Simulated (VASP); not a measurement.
A run of VASP 6.6.1 is set up as follows.

INCAR

```
PREC = Accurate ; ENCUT = 520
EDIFF = 1E-6 ; ISMEAR = 0
SIGMA = 0.1 ; LREAL = F
LASPH = T ; NELM = 100
ALGO = Fast ; ISIF = 2
LWAVE = F ; LCHARG = F
GGA = PE ; NBANDS = 45
```

The input KPOINTS:

```
Automatic mesh
0
Gamma
  3 3 2
```

File POSCAR:

```
Sr4Te4Se
1.0
   -6.9553050000      0.1000490000      0.0439630000
   -0.0439630000     -0.0996190000      6.7528860000
    3.3556220000      6.7760590000      3.2548430000
Sr Te Se
4 4 1
Direct
    0.0239102856      0.0007487233      0.0261806143
    0.5174710028      0.5111515582      0.0029489045
    0.7579384814      0.7633874915      0.5137188019
    0.2196314698      0.2563767092      0.4934688559
    0.7740177197      0.2269959165      0.5068260780
    0.2475103328      0.7348773448      0.4917542166
    0.0294114726      0.4878957094      0.0043485593
    0.5056322950      0.0033692260      0.0192506638
    0.5912880978      0.9161340476      0.7354076425
```

Potentials or basis: VASP PAW PBE potentials, release 64 (Sr_sv, Te, Se).

Command:

```sh
$ cat potpaw_PBE.64/Sr_sv/POTCAR potpaw_PBE.64/Te/POTCAR potpaw_PBE.64/Se/POTCAR > POTCAR
$ mpirun -np 1 vasp_std > vasp.out
```

(1) Predict the pressure.

(2) Predict the band gap on the k mesh.

(3) Predict the largest force.

Results:

(1) 2.4 GPa.

(2) none (metal or under the smearing width).

(3) 1.317 eV/Å.

Caveat: the k mesh is coarse (spacing up to 0.46 Å⁻¹), so the values aren't converged.

Cost: the PBE single point behind this (9 atoms in its input) needed 3.2 min on one MPI rank of Intel Xeon 6975P-C (Granite Rapids). The host was shared with other jobs, which can slow a run.
